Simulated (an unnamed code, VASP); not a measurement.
# Cross-check of TiTe2 between VASP and the unnamed code, part 2 of 3

Wanted: the spread between two codes on one cell, functional and k mesh. The cell is taken from a series of runs on this material, whose earlier steps may have relaxed, scaled, displaced or heated it; both programs get it as it stands.

VASP 6.6.1 and the unnamed code.

So far: Starting point; the unnamed code: zone-centre phonons, PBE, pair 1.

### Step 3. VASP: zone-centre phonons, PBE, pair 1

Level of this step: PBE, no spin polarisation; plane waves and PAW (Ti_sv, Te) (VASP).

The same cell, functional, mesh and smearing now go to VASP, with its own data sets.

Lines of VASP's logs that name or quote its potential files are left out.

File INCAR:

```
SYSTEM = TiTe2
PREC = Accurate
ENCUT = 500
EDIFF = 1E-08
NELM = 120
ISMEAR = 0
SIGMA = 0.01
LREAL = .FALSE.
ALGO = Normal
GGA = PE
NBANDS = 18
LASPH = .TRUE.
LORBIT = 11
LWAVE = .FALSE.
LCHARG = .FALSE.
ISIF = 2
IBRION = 8
GGA_COMPAT = .FALSE.
EFERMI = MIDGAP
NELMDL = -8
KPAR = 2
```

File POSCAR:

```
TiTe2
1.0
    3.7478685862      0.0000000000      0.0000000000
   -1.8739342931      3.2782068997      0.0000000000
    0.0000000000      0.0000000000     31.0000000000
Ti Te
1 2
Direct
    0.3339911295      0.6679822591      0.3225806452
    0.6663377685      0.3326755371      0.3800283296
    0.6663377685      0.3326755371      0.2651329607
```

File KPOINTS:

```
Automatic mesh
0
Gamma
12 12 1
0 0 0
```

The projector-augmented-wave data sets are Ti_sv and Te (PBE family, release 64).

Run with:

```sh
$ mpirun -np 2 vasp_std
```

Numbers of over 12 decimals in the logs are rounded to 6 here.

Output:

```text
[banner, memory and clock lines left out]
running    2 mpi-ranks, on    1 nodes
 distrk:  each k-point on    1 cores,    2 groups
 distr:  one band on    1 cores,    1 groups

 POSCAR found type information on POSCAR TiTe
 POSCAR found :  2 types and       3 ions
 LDA part: xc-table for (Slater+PW92), standard interpolation
 POSCAR, INCAR and KPOINTS ok, starting setup
 FFT: planning ... GRIDC
 FFT: planning ... GRID_SOFT
 FFT: planning ... GRID
 WAVECAR not read
 entering main loop
       N       E                     dE             d eps       ncg     rms          rms(c)
DAV:   1     0.148653998314E+03    0.14865E+03   -0.99053E+03  1892   0.938E+02
DAV:   2     0.161270789673E+01   -0.14704E+03   -0.14421E+03  2068   0.219E+02
DAV:   3    -0.170949665498E+02   -0.18708E+02   -0.18618E+02  2860   0.711E+01
DAV:   4    -0.181817383560E+02   -0.10868E+01   -0.10818E+01  2172   0.168E+01
DAV:   5    -0.182890895884E+02   -0.10735E+00   -0.10728E+00  2410   0.415E+00
DAV:   6    -0.182901095403E+02   -0.10200E-02   -0.10199E-02  2080   0.516E-01
DAV:   7    -0.182901516355E+02   -0.42095E-04   -0.42094E-04  2434   0.886E-02
DAV:   8    -0.182901519379E+02   -0.30235E-06   -0.30228E-06  2112   0.869E-03    0.118E+01
DAV:   9    -0.189628269127E+02   -0.67267E+00   -0.44498E+01  1862   0.400E+01    0.178E+01
DAV:  10    -0.164843336079E+02    0.24785E+01   -0.52754E+01  2040   0.401E+01    0.678E+00
DAV:  11    -0.160152937430E+02    0.46904E+00   -0.14844E+00  1750   0.827E+00    0.328E+00
DAV:  12    -0.158958649422E+02    0.11943E+00   -0.13448E+00  2240   0.756E+00    0.178E+00
DAV:  13    -0.158920635861E+02    0.38014E-02   -0.35881E-01  1710   0.471E+00    0.107E+00
DAV:  14    -0.158795031480E+02    0.12560E-01   -0.82296E-02  1670   0.221E+00    0.270E-01
[...]
DAV:  26    -0.158794060487E+02   -0.13653E-05   -0.96379E-08  1962   0.190E-03    0.675E-04
DAV:  27    -0.158794079638E+02   -0.19152E-05   -0.24959E-08  1388   0.689E-04    0.227E-04
DAV:  28    -0.158794084706E+02   -0.50682E-06   -0.25311E-08  1516   0.873E-04    0.765E-04
DAV:  29    -0.158794090186E+02   -0.54795E-06   -0.77372E-09  1290   0.546E-04    0.172E-04
DAV:  30    -0.158794091616E+02   -0.14304E-06   -0.69141E-10  1346   0.215E-04    0.119E-04
DAV:  31    -0.158794092302E+02   -0.68550E-07    0.14294E-10  1160   0.143E-04    0.743E-05
DAV:  32    -0.158794092442E+02   -0.14007E-07    0.69634E-10   940   0.859E-05    0.267E-05
DAV:  33    -0.158794092526E+02   -0.84015E-08    0.84173E-10   892   0.449E-05
   1 F= -.15879409E+02 E0= -.15879409E+02  d E =-.135722E-39
 Linear response reoptimize wavefunctions to high precision
DAV:   1    -0.158794092564E+02   -0.38140E-08    0.87669E-10  1150   0.245E-05
DAV:   2    -0.158794092564E+02   -0.32742E-10    0.89432E-10   882   0.100E-05
 Linear response DOF=           6
 Linear response progress:
  Degree of freedom:   1/  6
       N       E                     dE             d eps       ncg     rms          rms(c)
RMM:   1    -0.738514011657E+00   -0.73851E+00    0.93689E+00  2703   0.132E+02
RMM:   2    -0.701682777602E+00    0.36831E-01   -0.35533E-01  4412   0.465E+00    0.205E-01
RMM:   3    -0.699094377242E+00    0.25884E-02   -0.21426E-02  4954   0.952E-01    0.108E-01
RMM:   4    -0.699512506167E+00   -0.41813E-03   -0.16483E-02  5613   0.473E-01    0.406E-02
RMM:   5    -0.700850642672E+00   -0.13381E-02   -0.88685E-04  5816   0.148E-01    0.201E-02
RMM:   6    -0.701588167598E+00   -0.73752E-03   -0.24365E-04  5495   0.687E-02    0.108E-02
RMM:   7    -0.701570231886E+00    0.17936E-04   -0.48068E-05  5702   0.323E-02    0.343E-03
RMM:   8    -0.701494312537E+00    0.75919E-04   -0.14556E-05  6163   0.150E-02    0.129E-03
RMM:   9    -0.701526484501E+00   -0.32172E-04   -0.26139E-05  6350   0.654E-03    0.266E-04
RMM:  10    -0.701526672750E+00   -0.18825E-06   -0.14536E-05  6585   0.322E-03    0.230E-04
RMM:  11    -0.701537326727E+00   -0.10654E-04   -0.52138E-06  6055   0.189E-03    0.772E-05
[...]
RMM:  34    -0.701537424206E+00   -0.64241E-08   -0.21390E-07  2006   0.972E-05    0.138E-05
RMM:  35    -0.701537427843E+00   -0.36373E-08   -0.19511E-07  2196   0.928E-05    0.146E-05
RMM:  36    -0.701537433301E+00   -0.54578E-08   -0.17807E-07  1947   0.886E-05    0.154E-05
 first order change of Fermi-energy   0.10079E-02
 force on displaced ion       1 direction 1 :  -5.187  -0.003   0.000
 Linear response progress:
  Degree of freedom:   2/  6
       N       E                     dE             d eps       ncg     rms          rms(c)
RMM:   1    -0.739620760014E+00   -0.73962E+00    0.93101E+00  1570   0.132E+02
RMM:   2    -0.702974504417E+00    0.36646E-01   -0.35762E-01  2563   0.466E+00    0.203E-01
RMM:   3    -0.700381639864E+00    0.25929E-02   -0.20892E-02  2883   0.940E-01    0.108E-01
RMM:   4    -0.700792040697E+00   -0.41040E-03   -0.16643E-02  3236   0.477E-01    0.430E-02
RMM:   5    -0.701682714492E+00   -0.89067E-03   -0.88408E-04  3164   0.157E-01    0.357E-02
RMM:   6    -0.702586614125E+00   -0.90390E-03   -0.26459E-04  3068   0.782E-02    0.151E-02
RMM:   7    -0.702999155479E+00   -0.41254E-03   -0.37423E-05  3126   0.400E-02    0.634E-03
RMM:   8    -0.702777420386E+00    0.22174E-03   -0.14781E-05  3488   0.194E-02    0.146E-03
[...]
RMM:   7    -0.736575319584E+00    0.39455E-04   -0.68567E-05  3362   0.268E-02    0.248E-03
RMM:   8    -0.736587040195E+00   -0.11721E-04   -0.39086E-05  3550   0.147E-02    0.179E-03
RMM:   9    -0.736607200498E+00   -0.20160E-04   -0.24905E-05  3471   0.837E-03    0.103E-03
RMM:  10    -0.736627738891E+00   -0.20538E-04   -0.19980E-05  3424   0.589E-03    0.539E-04
RMM:  11    -0.736637028371E+00   -0.92895E-05   -0.14979E-05  3368   0.441E-03    0.263E-04
RMM:  12    -0.736634755258E+00    0.22731E-05   -0.12501E-05  3346   0.343E-03    0.111E-04
RMM:  13    -0.736630766506E+00    0.39888E-05   -0.97045E-06  3280   0.291E-03    0.168E-04
RMM:  14    -0.736633201372E+00   -0.24349E-05   -0.78689E-06  3281   0.249E-03    0.478E-05
RMM:  15    -0.736634174741E+00   -0.97337E-06   -0.63828E-06  3439   0.207E-03    0.480E-05
RMM:  16    -0.736634208311E+00   -0.33570E-07   -0.49050E-06  3710   0.177E-03    0.117E-04
RMM:  17    -0.736635215601E+00   -0.10073E-05   -0.38690E-06  3295   0.160E-03    0.193E-04
RMM:  18    -0.736634903565E+00    0.31204E-06   -0.31180E-06  3257   0.134E-03    0.263E-04
RMM:  19    -0.736634945004E+00   -0.41439E-07   -0.24408E-06  3466   0.114E-03    0.336E-04
RMM:  20    -0.736634531878E+00    0.41313E-06   -0.21116E-06  3253   0.104E-03    0.350E-04
RMM:  21    -0.736634585852E+00   -0.53974E-07   -0.19692E-06  3334   0.916E-04    0.353E-04
RMM:  22    -0.736634575498E+00    0.10355E-07   -0.16511E-06  3221   0.811E-04    0.339E-04
 first order change of Fermi-energy   0.54010E-04
 force on displaced ion       1 direction 3 :  -0.000   0.009  -9.447
 Linear response progress:
  Degree of freedom:   4/  6
       N       E                     dE             d eps       ncg     rms          rms(c)
RMM:   1    -0.421238915778E-01   -0.42124E-01    0.16311E-02  6432   0.102E+00
RMM:   2    -0.412038917950E-01    0.92000E-03   -0.36045E-03  5468   0.321E-01    0.769E-02
RMM:   3    -0.414379966066E-01   -0.23410E-03   -0.76095E-04  6229   0.121E-01    0.433E-02
RMM:   4    -0.415289348216E-01   -0.90938E-04   -0.14181E-04  6669   0.491E-02    0.325E-02
RMM:   5    -0.417108691837E-01   -0.18193E-03   -0.47946E-05  5732   0.362E-02    0.395E-03
RMM:   6    -0.417089161933E-01    0.19530E-05   -0.12819E-05  6902   0.147E-02    0.343E-03
RMM:   7    -0.417039672540E-01    0.49489E-05   -0.34653E-06  6897   0.659E-03    0.526E-04
RMM:   8    -0.417054215112E-01   -0.14543E-05   -0.19628E-06  7022   0.313E-03    0.339E-04
RMM:   9    -0.417055992164E-01   -0.17771E-06    0.93469E-07  6965   0.155E-03    0.273E-04
RMM:  10    -0.417057685563E-01   -0.16934E-06   -0.72796E-07  6978   0.835E-04    0.161E-04
RMM:  11    -0.417059362881E-01   -0.16773E-06    0.59982E-07  7065   0.467E-04    0.444E-05
RMM:  12    -0.417058582981E-01    0.77990E-07   -0.86990E-08  7131   0.242E-04    0.184E-05
RMM:  13    -0.417058649319E-01   -0.66338E-08    0.52333E-08  7252   0.132E-04    0.103E-05
 first order change of Fermi-energy  -0.33545E-03
 force on displaced ion       2 direction 1 :  -2.001   0.020  -0.002
 Linear response progress:
  Degree of freedom:   5/  6
       N       E                     dE             d eps       ncg     rms          rms(c)
RMM:   1    -0.424069390354E-01   -0.42407E-01    0.16535E-02  3719   0.102E+00
RMM:   2    -0.414375761283E-01    0.96936E-03   -0.37576E-03  3199   0.320E-01    0.764E-02
RMM:   3    -0.416559501397E-01   -0.21837E-03   -0.75423E-04  3583   0.121E-01    0.423E-02
RMM:   4    -0.417452260896E-01   -0.89276E-04   -0.13632E-04  3886   0.504E-02    0.330E-02
RMM:   5    -0.419140802630E-01   -0.16885E-03   -0.33322E-05  3284   0.356E-02    0.786E-03
RMM:   6    -0.419233714132E-01   -0.92912E-05   -0.10006E-05  3482   0.213E-02    0.690E-03
RMM:   7    -0.419223204159E-01    0.10510E-05   -0.25083E-06  3605   0.105E-02    0.358E-03
RMM:   8    -0.419190333133E-01    0.32871E-05   -0.43465E-07  4038   0.483E-03    0.753E-04
RMM:   9    -0.419179887363E-01    0.10446E-05   -0.16937E-06  4052   0.202E-03    0.334E-04
RMM:  10    -0.419183876467E-01   -0.39891E-06   -0.33180E-07  4108   0.990E-04    0.162E-04
RMM:  11    -0.419186187551E-01   -0.23111E-06   -0.22658E-07  4182   0.514E-04    0.861E-05
RMM:  12    -0.419188141444E-01   -0.19539E-06    0.49222E-07  4154   0.288E-04    0.273E-05
RMM:  13    -0.419187840743E-01    0.30070E-07    0.17255E-08  4133   0.157E-04    0.855E-06
RMM:  14    -0.419187968436E-01   -0.12769E-07    0.17466E-08  4211   0.881E-05    0.550E-06
RMM:  15    -0.419188044811E-01   -0.76375E-08   -0.15148E-08  4182   0.474E-05    0.400E-06
 first order change of Fermi-energy  -0.34489E+00
 force on displaced ion       2 direction 2 :   0.000  -2.121   0.034
 Linear response progress:
  Degree of freedom:   6/  6
       N       E                     dE             d eps       ncg     rms          rms(c)
RMM:   1    -0.814438001849E-01   -0.81444E-01    0.36608E-02  3634   0.118E+00
RMM:   2    -0.802741637863E-01    0.11696E-02   -0.46418E-03  3372   0.331E-01    0.114E-01
RMM:   3    -0.804653801443E-01   -0.19122E-03   -0.10038E-03  2986   0.229E-01    0.130E-01
RMM:   4    -0.802599331836E-01    0.20545E-03   -0.40398E-04  2982   0.166E-01    0.501E-02
RMM:   5    -0.802801911405E-01   -0.20258E-04   -0.12614E-04  3682   0.615E-02    0.348E-02
RMM:   6    -0.803171732632E-01   -0.36982E-04   -0.31809E-05  3468   0.374E-02    0.116E-02
RMM:   7    -0.803181313931E-01   -0.95813E-06   -0.13995E-05  3844   0.187E-02    0.575E-03
RMM:   8    -0.803181528144E-01   -0.21421E-07   -0.45859E-06  3875   0.938E-03    0.258E-03
RMM:   9    -0.803195800398E-01   -0.14272E-05   -0.32824E-06  3907   0.473E-03    0.662E-04
RMM:  10    -0.803203621139E-01   -0.78207E-06   -0.28988E-06  3997   0.213E-03    0.551E-04
RMM:  11    -0.803216265771E-01   -0.12645E-05    0.26906E-07  3853   0.117E-03    0.216E-04
RMM:  12    -0.803220316283E-01   -0.40505E-06   -0.15686E-07  3731   0.676E-04    0.947E-05
RMM:  13    -0.803228103538E-01   -0.77873E-06   -0.57421E-07  3645   0.475E-04    0.826E-05
RMM:  14    -0.803231223980E-01   -0.31204E-06   -0.62320E-07  3729   0.273E-04    0.618E-05
RMM:  15    -0.803234211919E-01   -0.29879E-06   -0.23047E-07  3664   0.184E-04    0.241E-05
RMM:  16    -0.803234518927E-01   -0.30701E-07   -0.60702E-08  3793   0.124E-04    0.173E-05
RMM:  17    -0.803234597746E-01   -0.78819E-08   -0.35109E-08  3995   0.632E-05    0.118E-05
 first order change of Fermi-energy   0.74121E+00
 force on displaced ion       2 direction 3 :  -0.000   0.068  -7.448
 Linear response finished
```

Hardware: 2 MPI ranks of Intel Xeon 6975P-C (Granite Rapids), shared host.

From OUTCAR (step 3):

```text
ion  position               nearest neighbor table
   1  0.334  0.668  0.323-   2 2.81   2 2.81   3 2.81   3 2.81   2 2.81   3 2.81
   2  0.666  0.333  0.380-   1 2.81   1 2.81   1 2.81   3 3.56
   3  0.666  0.333  0.265-   1 2.81   1 2.81   1 2.81   2 3.56

  LATTYP: Found a base centered orthorhombic cell.
 ALAT       =     3.7478685862
 B/A-ratio  =     1.7493713156
 C/A-ratio  =     8.2713679221

 Subroutine GETGRP returns: Found  4 space group operations
 (whereof  2 operations were pure point group operations)

The static configuration has the point symmetry C_1h.
 The point group associated with its full space group is C_2v.

 Found     43 irreducible k-points:

   k-points           NKPTS =     43   k-points in BZ     NKDIM =     43   number of bands    NBANDS=     18

   dimension x,y,z NGX =    28 NGY =   28 NGZ =  240
   dimension x,y,z NGXF=    56 NGYF=   56 NGZF=  480

   ENCUT  =  500.0 eV  36.75 Ry    6.06 a.u.   6.83  6.88 56.52*2*pi/ulx,y,z

   NELECT =      24.0000    total number of electrons

 k-points in reciprocal lattice and weights: Automatic mesh
   0.00000000  0.00000000  0.00000000       0.007
   0.08333333 -0.00000000  0.00000000       0.028
   0.16666667 -0.00000000  0.00000000       0.028
   0.25000000  0.00000000  0.00000000       0.028
   0.33333333 -0.00000000  0.00000000       0.028
   0.41666667 -0.00000000  0.00000000       0.028
   0.50000000  0.00000000  0.00000000       0.014
   0.00000000  0.08333333  0.00000000       0.014
   0.08333333  0.08333333  0.00000000       0.028
[...]
0.16666667  0.41666667  0.00000000       0.014
   0.00000000  0.50000000  0.00000000       0.007

 average (electrostatic) potential at core
       1 -84.0692       2 -96.4662       3 -96.4662

  Total       -0.1441400     -0.4267034      0.0403755      0.0000000      0.0000000      0.0000000
  in kB       -0.6063353     -1.7949581      0.1698425      0.0000000      0.0000000      0.0000000
  external PRESSURE =      -0.7438170 kB  Pullay stress =       0.0000000 kB

  energy-cutoff  :      500.00
  volume of cell :      380.87
      direct lattice vectors                 reciprocal lattice vectors
     3.747868586  0.000000000  0.000000000     0.266818320  0.152522405  0.000000000
    -1.873934293  3.278206900  0.000000000     0.000000000  0.305044810  0.000000000
     0.000000000  0.000000000 31.000000000     0.000000000  0.000000000  0.032258065

 POSITION                                       TOTAL-FORCE (eV/Angst)
 -----------------------------------------------------------------------------------
     -0.00000      2.18978     10.00000         0.000000      0.000747      0.000000
      1.87393      1.09058     11.78088        -0.000000     -0.000374      0.015084
      1.87393      1.09058      8.21912        -0.000000     -0.000374     -0.015084
 -----------------------------------------------------------------------------------
    total drift:                                0.000001     -0.000355     -0.000012

 Eigenvectors and eigenvalues of the dynamical matrix
 ----------------------------------------------------

   1 f  =    7.569069 THz    47.557864 2PiTHz  252.476972 cm-1    31.303141 meV
             X         Y         Z           dx          dy          dz
     -0.000000  2.189784 10.000000     0.000000   -0.000000    0.917430
      1.873934  1.090579 11.780878    -0.000000    0.003509   -0.281334
      1.873934  1.090579  8.219122    -0.000000   -0.003509   -0.281334

   2 f  =    5.766102 THz    36.229488 2PiTHz  192.336463 cm-1    23.846671 meV
             X         Y         Z           dx          dy          dz
     -0.000000  2.189784 10.000000    -0.000000   -0.917590   -0.000000
      1.873934  1.090579 11.780878     0.000000    0.280859   -0.011503
      1.873934  1.090579  8.219122     0.000000    0.280859    0.011503

   3 f  =    5.606442 THz    35.226311 2PiTHz  187.010761 cm-1    23.186369 meV
             X         Y         Z           dx          dy          dz
     -0.000000  2.189784 10.000000    -0.917755    0.000000    0.000000
      1.873934  1.090579 11.780878     0.280825   -0.000000    0.000000
      1.873934  1.090579  8.219122     0.280825   -0.000000   -0.000000

   4 f  =    4.411094 THz    27.715719 2PiTHz  147.138246 cm-1    18.242809 meV
             X         Y         Z           dx          dy          dz
     -0.000000  2.189784 10.000000    -0.000000    0.014866   -0.000000
      1.873934  1.090579 11.780878     0.000000   -0.004671   -0.707013
      1.873934  1.090579  8.219122    -0.000000   -0.004671    0.707013

   5 f  =    1.696744 THz    10.660955 2PiTHz   56.597276 cm-1     7.017165 meV
             X         Y         Z           dx          dy          dz
     -0.000000  2.189784 10.000000    -0.000000   -0.000000    0.004675
      1.873934  1.090579 11.780878     0.000000   -0.707098   -0.001197
      1.873934  1.090579  8.219122    -0.000000    0.707098   -0.001197

   6 f  =    1.645012 THz    10.335917 2PiTHz   54.871705 cm-1     6.803221 meV
             X         Y         Z           dx          dy          dz
     -0.000000  2.189784 10.000000    -0.000000    0.000000   -0.000000
      1.873934  1.090579 11.780878     0.707107    0.000000   -0.000000
      1.873934  1.090579  8.219122    -0.707107   -0.000000   -0.000000

   7 f/i=    0.001521 THz     0.009555 2PiTHz    0.050725 cm-1     0.006289 meV
             X         Y         Z           dx          dy          dz
     -0.000000  2.189784 10.000000    -0.000000    0.397250    0.000000
      1.873934  1.090579 11.780878    -0.000000    0.648919   -0.000111
      1.873934  1.090579  8.219122    -0.000000    0.648919    0.000111

   8 f/i=    0.001941 THz     0.012197 2PiTHz    0.064750 cm-1     0.008028 meV
             X         Y         Z           dx          dy          dz
     -0.000000  2.189784 10.000000     0.397147    0.000000    0.000000
      1.873934  1.090579 11.780878     0.648951    0.000000    0.000000
      1.873934  1.090579  8.219122     0.648951    0.000000    0.000000

   9 f/i=    0.003400 THz     0.021362 2PiTHz    0.113405 cm-1     0.014060 meV
             X         Y         Z           dx          dy          dz
     -0.000000  2.189784 10.000000    -0.000000   -0.000000    0.397871
      1.873934  1.090579 11.780878    -0.000000    0.000217    0.648729
      1.873934  1.090579  8.219122    -0.000000   -0.000217    0.648729

 ELASTIC MODULI CONTR FROM IONIC RELAXATION (kBar)
 Direction    XX          YY          ZZ          XY          YZ          ZX
 --------------------------------------------------------------------------------
 XX         -34.6806    -14.5359    -80.7929      0.0000     -0.0000     -0.0000
 YY         -14.5359    -32.0981    -80.0483     -0.0000      0.0000     -0.0000
 ZZ         -80.7929    -80.0483   -270.2405     -0.0000      0.0000     -0.0000
 XY           0.0000     -0.0000     -0.0000    -13.0080      0.0000     -0.0000
 YZ          -0.0000      0.0000      0.0000      0.0000    -40.8930      0.0000
 ZX          -0.0000     -0.0000     -0.0000      0.0000      0.0000    -28.2358
 --------------------------------------------------------------------------------
```

### Step 4. Side by side

Known differences besides the potentials themselves: the unnamed code cuts the interaction across the vacuum, VASP repeats the sheet without a dipole correction; the data sets hold 44 valence electrons in the unnamed code (on its PAW soft_1 files) and 24 in VASP; the cutoff is 420 eV in the unnamed code and 500 eV in VASP. Total energies have different zeros and are not compared.

Both answers:

| quantity | unnamed code | VASP | difference |
| --- | --- | --- | --- |
| optical mode 1 (cm⁻¹) | 55.1 | 54.9 | +0.40 % |
| optical mode 2 (cm⁻¹) | 56.8 | 56.6 | +0.34 % |
| optical mode 3 (cm⁻¹) | 146.9 | 147.1 | -0.16 % |
| optical mode 4 (cm⁻¹) | 186.6 | 187.0 | -0.24 % |
| optical mode 5 (cm⁻¹) | 191.9 | 192.3 | -0.22 % |
| optical mode 6 (cm⁻¹) | 252.4 | 252.5 | -0.02 % |

Modes are paired by rising frequency, not by their patterns, so a pair may set unlike modes beside each other; they are those without the splitting of longitudinal modes. Where the cell holds vacuum, a pressure given here is an average over it and none of the material.

(Part 2 of 3 ends here.)

[Lines on the potential files, build, host, timing and source positions are cut from VASP's logs without a mark.]

[Logs are printed without paths, hosts, clocks, repeated set-up lines and the standing remarks that a program may print on its own settings, such as how far it seeks lower states.]

[Hosts, paths, dates, database ids (printed as entryN), source tags and the programs' standing remarks are cut or masked in the printed files.]

[VASP runs that did not converge can be left out without a line of their own.]
